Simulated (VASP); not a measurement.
## A VASP 6.6.1 single-point calculation on SrZrO3

INCAR

```
EDIFF = 1E-7
IBRION = -1
SIGMA = 0.5
ISMEAR = -5
LWAVE = .FALSE.
LASPH = .TRUE.
LREAL = .FALSE.
NELM = 62
NSW = 0
ISIF = 2
GGA = PE
PREC = Accurate
NBANDS = 28
ENCUT = 520
LCHARG = .FALSE.
```

KPOINTS

```
KPOINTS created by Atomic Simulation Environment
0
Gamma
6 6 6
0 0 0
```

POSCAR

```
Sr Zr O
 1.0000000000000000
     4.1476675948706001   -0.0000000000000000    0.0000000000000000
    -0.0000000000000000    4.1476675948706001    0.0000000000000000
     0.0000000000000000    0.0000000000000000    4.1476675948706001
 Sr  Zr  O
   1   1   3
Cartesian
  0.0000000000000000 -0.0000000000000000 -0.0000000000000000
  2.0738337974353001  2.0738337974353001  2.0738337974353001
  2.0738337974353001  2.0738337974353001  0.0000000000000000
  2.0738337974353001 -0.0000000000000000  2.0738337974353001
 -0.0000000000000000  2.0738337974353001  2.0738337974353001
```

The recommended PBE PAW datasets give the neutral cell 40 valence electrons.

Command

```
mpirun -np 1 vasp_std
```

OSZICAR

```
N       E                     dE             d eps       ncg     rms          rms(c)
DAV:   1     0.302224954695E+03    0.30222E+03   -0.22587E+04  1120   0.143E+03
DAV:   2    -0.287862806477E+02   -0.33101E+03   -0.32376E+03  1360   0.359E+02
DAV:   3    -0.482809017528E+02   -0.19495E+02   -0.19427E+02  1788   0.794E+01
DAV:   4    -0.487442961154E+02   -0.46339E+00   -0.46268E+00  1580   0.103E+01
DAV:   5    -0.487533860052E+02   -0.90899E-02   -0.90888E-02  1584   0.118E+00    0.312E+01
DAV:   6    -0.414036760162E+02    0.73497E+01   -0.36926E+01  1388   0.363E+01    0.155E+01
DAV:   7    -0.413516835977E+02    0.51992E-01   -0.24325E+00  1508   0.863E+00    0.105E+01
DAV:   8    -0.413410013867E+02    0.10682E-01   -0.32961E-01  1312   0.435E+00    0.107E+00
DAV:   9    -0.413329471469E+02    0.80542E-02   -0.75027E-02  1552   0.153E+00    0.654E-01
DAV:  10    -0.413340041507E+02   -0.10570E-02   -0.11611E-02  1604   0.794E-01    0.248E-01
DAV:  11    -0.413339677425E+02    0.36408E-04   -0.93212E-04  1420   0.229E-01    0.542E-02
DAV:  12    -0.413340339580E+02   -0.66215E-04   -0.13380E-04  1436   0.825E-02    0.341E-02
DAV:  13    -0.413340342885E+02   -0.33058E-06   -0.10987E-05  1580   0.243E-02    0.130E-02
DAV:  14    -0.413340337495E+02    0.53902E-06   -0.15966E-06  1556   0.834E-03    0.547E-03
DAV:  15    -0.413340333926E+02    0.35691E-06   -0.47996E-07  1396   0.455E-03    0.858E-04
DAV:  16    -0.413340333754E+02    0.17214E-07   -0.86801E-08   952   0.172E-03
   1 F= -.41334033E+02 E0= -.41334033E+02  d E =0.000000E+00
```

From OUTCAR

```
k-points           NKPTS =     20   k-points in BZ     NKDIM =     20   number of bands    NBANDS=     28

   NELECT =      40.0000    total number of electrons

   dimension x,y,z NGX =    32 NGY =   32 NGZ =   32
   dimension x,y,z NGXF=    64 NGYF=   64 NGZF=   64

  energy-cutoff  :      520.00
  volume of cell :       71.35
      direct lattice vectors                 reciprocal lattice vectors
     4.147667595  0.000000000  0.000000000     0.241099359  0.000000000  0.000000000
     0.000000000  4.147667595  0.000000000     0.000000000  0.241099359  0.000000000
     0.000000000  0.000000000  4.147667595     0.000000000  0.000000000  0.241099359

 k-points in reciprocal lattice and weights: KPOINTS created by Atomic Simulation Env
   0.00000000  0.00000000  0.00000000       0.005
   0.16666667  0.00000000  0.00000000       0.028
   0.33333333  0.00000000  0.00000000       0.028
   0.50000000  0.00000000  0.00000000       0.014
   0.16666667  0.16666667  0.00000000       0.056
   0.33333333  0.16666667  0.00000000       0.111
   0.50000000  0.16666667  0.00000000       0.056
   0.33333333  0.33333333  0.00000000       0.056
   ...

 E-fermi :   3.9266

 k-point     1 :       0.0000    0.0000    0.0000
  band No.  band energies     occupation
      1     -43.1053      2.00000
      2     -29.7319      2.00000
      3     -21.3029      2.00000
      4     -21.3029      2.00000
      5     -21.3029      2.00000
      6     -12.8244      2.00000
      7     -12.4308      2.00000
      8     -12.4308      2.00000
      9     -11.6774      2.00000
     10     -11.6774      2.00000
     11     -11.6774      2.00000
     12       1.9726      2.00000
     13       1.9726      2.00000
     14       1.9726      2.00000
     15       2.7677      2.00000
     16       2.7677      2.00000
     17       2.7677      2.00000
     18       3.4714      2.00000
     19       3.4714      2.00000
     20       3.4714      2.00000
     21       7.1139      0.00000
     22       7.1139      0.00000
     23       7.1139      0.00000
     24       8.3492      0.00000
     25       8.7381      0.00000
     26       8.7381      0.00000
     27      11.5134      0.00000
     28      11.5136      0.00000

 k-point     2 :       0.1667    0.0000    0.0000
  band No.  band energies     occupation
      1     -43.1043      2.00000
      2     -29.7300      2.00000
      3     -21.3774      2.00000
      4     -21.3009      2.00000
      5     -21.3009      2.00000
      6     -12.8903      2.00000
      7     -12.4250      2.00000
      8     -12.2464      2.00000
      9     -11.6738      2.00000
     10     -11.6738      2.00000
     11     -11.5173      2.00000
     12       1.6332      2.00000
     13       1.9125      2.00000
     14       1.9125      2.00000
     15       2.5173      2.00000
     16       2.5173      2.00000
     17       2.5901      2.00000
     18       2.6895      2.00000
     19       3.4103      2.00000
     20       3.4103      2.00000
     21       7.2089      0.00000
     22       7.7176      0.00000
     23       7.7176      0.00000
     24       8.8916      0.00000
     25       9.1203      0.00000
     26       9.1210      0.00000
     27      11.5157      0.00000
     28      11.6563      0.00000

 ...

  Total        1.3947073      1.3947073      1.3947073      0.0000000      0.0000000     -0.0000000
  in kB       31.3171204     31.3171204     31.3171204      0.0000000      0.0000000     -0.0000000
  external PRESSURE =      31.3171204 kB  Pullay stress =       0.0000000 kB

 POSITION                                       TOTAL-FORCE (eV/Angst)
 -----------------------------------------------------------------------------------
      0.00000      0.00000      0.00000         0.000000      0.000000      0.000000
      2.07383      2.07383      2.07383         0.000000      0.000000      0.000000
      2.07383      2.07383      0.00000         0.000000      0.000000      0.000000
      2.07383      0.00000      2.07383         0.000000      0.000000      0.000000
      0.00000      2.07383      2.07383         0.000000      0.000000      0.000000
 -----------------------------------------------------------------------------------
    total drift:                                0.000000     -0.000000     -0.000000

  FREE ENERGIE OF THE ION-ELECTRON SYSTEM (eV)
  ---------------------------------------------------
  free  energy   TOTEN  =       -41.3340333754 eV

  energy  without entropy=      -41.3340333754  energy(sigma->0) =      -41.33403338
```

It converged. Results: gap between bands v and c on the k mesh 3.35 eV; least direct gap on the k mesh 3.64 eV; pressure 3.1 GPa. Band v is the last that the valence electrons fill when counted band by band, and c is the next.

On sound settings PBE gives a gap of 3.35 eV on its mesh and a pressure of 3.1 GPa for the intended cell.

The run took about 28 s on one core of a shared host (Intel Xeon Platinum 8488C) and held 0.2 GiB at most.
